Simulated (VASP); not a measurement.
Input:

CdI2 is taken in the trigonal space group P-3m1 (No. 164), the CdI2 type structure, Pearson symbol hP3. Lattice parameters: a = 4.330 Å, b = 4.330 Å, c = 7.408 Å, α = 90.00°, β = 90.00°, γ = 120.00°. Cd on 1a is surrounded by 6 I at 3.033 Å (octahedral). I on 2d is coordinated by 3 Cd at 3.033 Å (trigonal pyramidal). (Neighbours: up to the widest gap in distance over summed covalent radii, below 1.35, at either atom; cation-cation and far metal-metal contacts left out.)

The numbers are results of PBE GGA, VASP's PBE PAW potentials (set 64) (plane waves; VASP), not measurements. Settings: 480 eV cut-off, 6×6×4 Γ-centred mesh, Gaussian smearing of 0.050 eV, potentials Cd I.

Without a dispersion term in the relaxation, distances and binding between the weakly bound layers, chains or molecules are unreliable, and so is what depends on them.

Each relaxation starts from this cell; other phases were not tried.

The cell is relaxed at 15 GPa. What happens?

The volume per atom goes from 40.10 to 26.93 Å³ (-32.8 %), and the cell becomes a = b = 3.8854 Å, c = 6.1805 Å, α = β = 90.00°, γ = 120.00°, space group P-3m1. The gap on the mesh goes from 2.41 to 1.51 eV.

The cell is relaxed at 20 GPa. What happens?

The volume per atom goes from 40.10 to 25.52 Å³ (-36.4 %), and the cell becomes a = b = 3.794 Å, c = 6.144 Å, α = β = 90.00°, γ = 120.00°, space group P-3m1. The gap on the mesh goes from 2.41 to 1.18 eV.

Failed runs are left out, and for metals the shear rows, which the mesh's noise covers.

The compound is CdI2 in the 1T layered structure.
